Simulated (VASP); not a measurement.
A cell of CeO2 (fluorite) near equilibrium:

```yaml
crystal:
  lattice:
    - [0.00000, 2.73182, 2.73182]
    - [2.73182, 0.00000, 2.73182]
    - [2.73182, 2.73182, 0.00000]
  atoms:
    - { symbol: Ce, position: [0.00000, 0.00000, 0.00000] }
    - { symbol: O, position: [0.25000, 0.25000, 0.25000] }
    - { symbol: O, position: [0.75000, 0.75000, 0.75000] }
```

All values below come from PBE GGA, VASP's PBE PAW potentials (set 64) (plane waves; VASP 6.6.1).

| run | ΔE (meV/atom) | σxx | σyy | σzz | largest shear component, with its sign (GPa) | largest force (eV/Å) | gap (eV) |
|---|---|---|---|---|---|---|---|
| as it is | 0.0 | -0.06 | -0.06 | -0.06 | 0.00 | 0.000 | 1.98 |
| after one change | 0.1 | -0.05 | -0.05 | -0.05 | -0.25 | 0.005 | 1.97 |
Stress is in GPa, positive when the cell is compressed; gaps are those on the k-mesh, and 0.00 means metallic.

Q: Which change was made?
A. shear strain γ_xy = +0.5 %
B. isotropic strain of -3.0 %
C. shear strain γ_yz = -2.0 %
D. isotropic strain of +2.0 %

A: A, shear strain γ_xy = +0.5 %

The compound is CeO2 in the fluorite structure. The run is not spin-polarised, so no magnetic state was tried.
